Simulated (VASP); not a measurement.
A VASP calculation is set up with these files.

### KPOINTS
```
k-points along high-symmetry lines
6
Line-mode
Reciprocal
  0.000000   0.000000   0.000000 ! GAMMA
  0.500000   0.000000   0.500000 ! X

  0.500000   0.000000   0.500000 ! X
  0.625000   0.250000   0.625000 ! U

  0.375000   0.375000   0.750000 ! K
  0.000000   0.000000   0.000000 ! GAMMA

  0.000000   0.000000   0.000000 ! GAMMA
  0.500000   0.500000   0.500000 ! L

  0.500000   0.500000   0.500000 ! L
  0.500000   0.250000   0.750000 ! W

  0.500000   0.250000   0.750000 ! W
  0.500000   0.000000   0.500000 ! X
```

INCAR:
```
SYSTEM = Yb
PREC = Accurate
ENCUT = 400
EDIFF = 1E-6
NELM = 100
ALGO = Normal
LREAL = .FALSE.
LASPH = .TRUE.
ISMEAR = 1
SIGMA = 0.1
GGA = PE
LMAXMIX = 6
LWAVE = .FALSE.
LCHARG = .FALSE.
ISIF = 2
```

**POSCAR**
```
Yb
1
    0.0000000000     2.7948000000     2.7948000000
    2.7948000000     0.0000000000     2.7948000000
    2.7948000000     2.7948000000     0.0000000000
Yb
1
Direct
  0.0000000000   0.0000000000   0.0000000000
```

POTCAR, in this order: Yb_2 (PBE.64 set). Program: vasp_std.

What VASP printed:

### standard output
```
 POSCAR found type information on POSCAR Yb
 POSCAR found :  1 types and       1 ions
 Reading from existing POTCAR
 Reading from existing POTCAR
 LDA part: xc-table for (Slater+PW92), standard interpolation
 POSCAR, INCAR and KPOINTS ok, starting setup
 WAVECAR not read
 entering main loop
       N       E                     dE             d eps       ncg     rms          rms(c)
DAV:   1     0.210331917153E+01    0.21033E+01   -0.39147E+03   600   0.703E+02
DAV:   2    -0.155920036140E+01   -0.36625E+01   -0.36179E+01   696   0.434E+01
DAV:   3    -0.159038313202E+01   -0.31183E-01   -0.30970E-01   824   0.428E+00
DAV:   4    -0.159046211929E+01   -0.78987E-04   -0.78971E-04   816   0.187E-01
DAV:   5    -0.159046216345E+01   -0.44162E-07   -0.44117E-07   800   0.469E-03    0.457E+00
DAV:   6    -0.160205494552E+01   -0.11593E-01   -0.12545E-03   784   0.334E-01    0.272E+00
DAV:   7    -0.160642776264E+01   -0.43728E-02   -0.31042E-03   768   0.551E-01    0.159E-01
DAV:   8    -0.160640854749E+01    0.19215E-04   -0.17004E-04   688   0.118E-01    0.170E-02
DAV:   9    -0.160640911816E+01   -0.57067E-06   -0.70440E-06   736   0.263E-02
   1 F= -.16064091E+01 E0= -.16051924E+01  d E =-.365005E-02
```

### OUTCAR
```
------------------------ aborting loop because EDIFF is reached ----------------------------------------
  FORCE on cell =-STRESS in cart. coord.  units (eV):
  Direction    XX          YY          ZZ          XY          YZ          ZX
  --------------------------------------------------------------------------------------
  Total       -1.2340860     -1.2340860     -1.2340860      0.0000000      0.0000000      0.0000000
  in kB      -45.2870259    -45.2870259    -45.2870259      0.0000000      0.0000000      0.0000000
  external PRESSURE =     -45.2870259 kB  Pullay stress =       0.0000000 kB
  volume of cell :       43.66
      direct lattice vectors                 reciprocal lattice vectors
     0.000000000  2.794800000  2.794800000    -0.178903678  0.178903678  0.178903678
     2.794800000  0.000000000  2.794800000     0.178903678 -0.178903678  0.178903678
     2.794800000  2.794800000  0.000000000     0.178903678  0.178903678 -0.178903678
 POSITION                                       TOTAL-FORCE (eV/Angst)
 -----------------------------------------------------------------------------------
      0.00000      0.00000      0.00000        -0.000000     -0.000000     -0.000000
 -----------------------------------------------------------------------------------
    total drift:                               -0.000000     -0.000000     -0.000000
  FREE ENERGIE OF THE ION-ELECTRON SYSTEM (eV)
  ---------------------------------------------------
  free  energy   TOTEN  =        -1.6064091182 eV

  energy  without entropy=       -1.6027590651  energy(sigma->0) =       -1.60519243
```
(Selected blocks of OUTCAR.)

Read input and log: which fault does this run have?
A. simple mixing (IMIX = 1) with AMIX above 1 overshoots
B. a line-mode KPOINTS file was used for a self-consistent run
C. selective dynamics freezes every atom
D. fractional coordinates stand under the word Cartesian

B, a line-mode KPOINTS file was used for a self-consistent run. The run ends without an error. Against the sound run, the energy per atom (σ→0) falls by 0.156 eV/atom; the pressure falls by 3.33 GPa.

To mend it, correct KPOINTS.
**KPOINTS**
```
Automatic mesh
0
Gamma
9 9 9
0 0 0
```
The mended run (PBE GGA, plane waves, VASP's PBE PAW potentials (set 64)) converges, and its OSZICAR ends with
```
   1 F= -.14490871E+01 E0= -.14494314E+01  d E =0.103290E-02
```

The compound is Yb in the fcc structure. The cell was not relaxed at this level. The 4f electrons are frozen in the core of the lanthanide potential, so the filled 4f levels of divalent Yb are missing from the bands.
